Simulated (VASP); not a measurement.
Level of theory: LDA (Ceperley-Alder, Perdew-Zunger), VASP's LDA PAW potentials (set 64) (plane waves; VASP 6.6.1).

A VASP calculation is set up with these files.

### POSCAR
```
MnSb
1.0
  1.9493778585  -3.3764215621   0.0000000000
  1.9493778585   3.3764215621   0.0000000000
  0.0000000000   0.0000000000   5.2749630300
Mn Sb
2 2
direct
  0.0000000000   0.0000000000   0.5000000000
  0.0000000000   0.0000000000   0.0000000000
  0.3333330000   0.6666670000   0.2500000000
  0.6666670000   0.3333330000   0.7500000000
```

### KPOINTS
```
Automatic
0
G
  10 10 7
```

**INCAR**
```
ALGO=Normal
EDIFF=1E-7
ENCUT=400
ISIF=2
ISMEAR=-5
ISPIN=2
LASPH=.True.
LCHARG=.True.
LEFG=.True.
LMAXMIX=4
LORBIT=11
LREAL=.False.
LWAVE=.False.
MAGMOM=2.1 2.1 -0.1 -0.1
NEDOS=601
NELM=100
PREC=Accurate
SYSTEM=MnSb
```

POTCAR, in this order: Mn_pv Sb (LDA.64 set). Program: vasp_std.

Problem. What will the output report for the number of irreducible k-points (NKPTS), number of bands (NBANDS), largest plane-wave count, number of space-group operations, FFT grid (NGX, NGY, NGZ)?

Solution. 
The number of irreducible k-points (NKPTS) is 56. The number of bands (NBANDS) is 24. The largest plane-wave count comes out as 1285 and the number of space-group operations comes out as 24. The FFT grid (NGX, NGY, NGZ) comes out as 28 × 28 × 36.

The compound is MnSb in the NiAs type structure. It was relaxed first, which changed the volume by -19 %.
